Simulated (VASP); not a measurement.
Calculation: PBE GGA with D4 dispersion, VASP's PBE PAW potentials (set 64) (plane waves; VASP 6.6.1).

Input for VASP

**KPOINTS**
```
Automatic
0
gamma
9 9 9
```

File POSCAR:
```
MgSe
1
   -0.0000000000     2.7194384146     2.7194384146
    2.7194384146    -0.0000000000     2.7194384146
    2.7194384146     2.7194384146    -0.0000000000
Mg Se
1 1
Direct
  0.0000000000   0.0000000000   0.0000000000
  0.5000000000   0.5000000000   0.5000000000
```

### INCAR
```
SYSTEM  =  MgSe
PREC  =  Accurate; ENCUT  =  520; LREAL  =  F
LASPH  =  T
EDIFF  =  1E-7; NELM  =  100; ALGO  =  Normal
LMAXMIX  =  4
ISMEAR  =  -5
GGA  =  PE; IVDW  =  13
ISIF  =  2
LWAVE  =  F; LCHARG  =  T; LORBIT  =  11
NEDOS  =  601
```

POTCAR, in this order: Mg Se (PBE.64 set). Program: vasp_std.

Output

**OSZICAR**
```
       N       E                     dE             d eps       ncg     rms          rms(c)
DAV:   1     0.234263827541E+02    0.23426E+02   -0.34964E+03   568   0.794E+02
DAV:   2    -0.682580256695E+01   -0.30252E+02   -0.29587E+02   736   0.996E+01
DAV:   3    -0.777369999041E+01   -0.94790E+00   -0.94790E+00   672   0.249E+01
DAV:   4    -0.777698519045E+01   -0.32852E-02   -0.32852E-02   904   0.171E+00
DAV:   5    -0.777698845001E+01   -0.32596E-05   -0.32596E-05   672   0.366E-02    0.299E+00
DAV:   6    -0.752301103360E+01    0.25398E+00   -0.52960E-01   608   0.344E+00    0.192E+00
DAV:   7    -0.748055320130E+01    0.42458E-01   -0.22844E-01   696   0.241E+00    0.945E-01
DAV:   8    -0.748021718869E+01    0.33601E-03   -0.88572E-03   624   0.693E-01    0.205E-01
DAV:   9    -0.748018724039E+01    0.29948E-04   -0.11651E-04   768   0.843E-02    0.119E-01
DAV:  10    -0.748020745333E+01   -0.20213E-04   -0.14802E-04   680   0.696E-02    0.280E-02
DAV:  11    -0.748020218339E+01    0.52699E-05   -0.22200E-05   640   0.234E-02    0.100E-02
DAV:  12    -0.748020229165E+01   -0.10825E-06   -0.20226E-06   752   0.842E-03    0.187E-03
DAV:  13    -0.748020224159E+01    0.50056E-07   -0.19369E-08   424   0.118E-03
   1 F= -.80938302E+01 E0= -.80938302E+01  d E =0.000000E+00
```

### OUTCAR
```
------------------------ aborting loop because EDIFF is reached ----------------------------------------
  Edisp (eV):   -0.61363
  FORCE on cell =-STRESS in cart. coord.  units (eV):
  Direction    XX          YY          ZZ          XY          YZ          ZX
  --------------------------------------------------------------------------------------
  Total       0.00073     0.00073     0.00073     0.00000     0.00000    -0.00000
  in kB       0.02926     0.02926     0.02926     0.00000     0.00000    -0.00000
  external pressure =        0.03 kB  Pullay stress =        0.00 kB
  volume of cell :       40.22
      direct lattice vectors                 reciprocal lattice vectors
     0.000000000  2.719438415  2.719438415    -0.183861490  0.183861490  0.183861490
     2.719438415  0.000000000  2.719438415     0.183861490 -0.183861490  0.183861490
     2.719438415  2.719438415  0.000000000     0.183861490  0.183861490 -0.183861490
 POSITION                                       TOTAL-FORCE (eV/Angst)
 -----------------------------------------------------------------------------------
      0.00000      0.00000      0.00000        -0.000000      0.000000      0.000000
      2.71944      2.71944      2.71944         0.000000     -0.000000     -0.000000
 -----------------------------------------------------------------------------------
    total drift:                               -0.000000     -0.000000      0.000000
  FREE ENERGIE OF THE ION-ELECTRON SYSTEM (eV)
  ---------------------------------------------------
  free  energy   TOTEN  =        -8.0938302116 eV

  energy  without entropy=       -8.0938302116  energy(sigma->0) =       -8.09383021

 total charge

# of ion       s       p       d       tot
------------------------------------------
    1        0.142   0.123   0.035   0.300
    2        1.434   2.511   0.012   3.957
--------------------------------------------------
tot          1.577   2.634   0.047   4.257
```
(Selected blocks of OUTCAR.)

The compound is MgSe in the rock salt structure. It was relaxed first.
